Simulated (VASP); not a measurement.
Data:

```xyz
3
Lattice="2.2296 1.2873 6.8641 -2.2296 1.2873 6.8641 0.0000 -2.5746 6.8641" Properties=species:S:1:pos:R:3 pbc="T T T"
Pb     0.0000     2.5746    13.7282
I      0.0000     0.0000    15.6016
I      0.0000     0.0000     4.9907
```

Level of theory: LDA (Ceperley-Alder, Perdew-Zunger) with spin-orbit coupling, VASP's LDA PAW potentials (set 64) (plane waves; VASP). Numerical set-up: 400 eV cut-off, 5×5×5 Γ-centred mesh, Gaussian smearing of 0.050 eV, potentials Pb_d I.

Task: Give the energies of bands 19 to 32 at the high-symmetry points, in eV from the valence-band maximum.

Result: 
| band | Γ | T | H2 | L | S0 | F |
|---|---|---|---|---|---|---|
| 19 | -2.10 | -1.76 | -3.37 | -3.04 | -3.54 | -2.89 |
| 20 | -2.10 | -1.76 | -3.37 | -3.04 | -3.54 | -2.89 |
| 21 | -1.30 | -1.62 | -3.06 | -2.52 | -3.00 | -2.12 |
| 22 | -1.30 | -1.62 | -3.06 | -2.52 | -3.00 | -2.12 |
| 23 | -1.02 | -1.24 | -1.82 | -2.19 | -1.96 | -2.10 |
| 24 | -1.02 | -1.24 | -1.82 | -2.19 | -1.96 | -2.10 |
| 25 | -0.99 | -0.76 | -1.63 | -1.59 | -1.56 | -1.23 |
| 26 | -0.99 | -0.76 | -1.63 | -1.59 | -1.56 | -1.23 |
| 27 | -0.89 | 0.00 | -0.68 | -0.72 | -0.64 | -0.78 |
| 28 | -0.89 | 0.00 | -0.68 | -0.72 | -0.64 | -0.78 |
| 29 | 1.43 | 1.28 | 2.52 | 2.30 | 2.62 | 1.97 |
| 30 | 1.43 | 1.28 | 2.52 | 2.30 | 2.62 | 1.97 |
| 31 | 2.73 | 2.68 | 3.55 | 3.73 | 3.48 | 3.11 |
| 32 | 2.73 | 2.68 | 3.55 | 3.73 | 3.48 | 3.11 |

The gap is direct, 1.28 eV, from the valence maximum at T to the conduction minimum at T.

The structure comes from a computed database's PbI2 entry (R-3m); how it stands against other phases isn't given here. It was relaxed first, which changed the volume by -13 %.
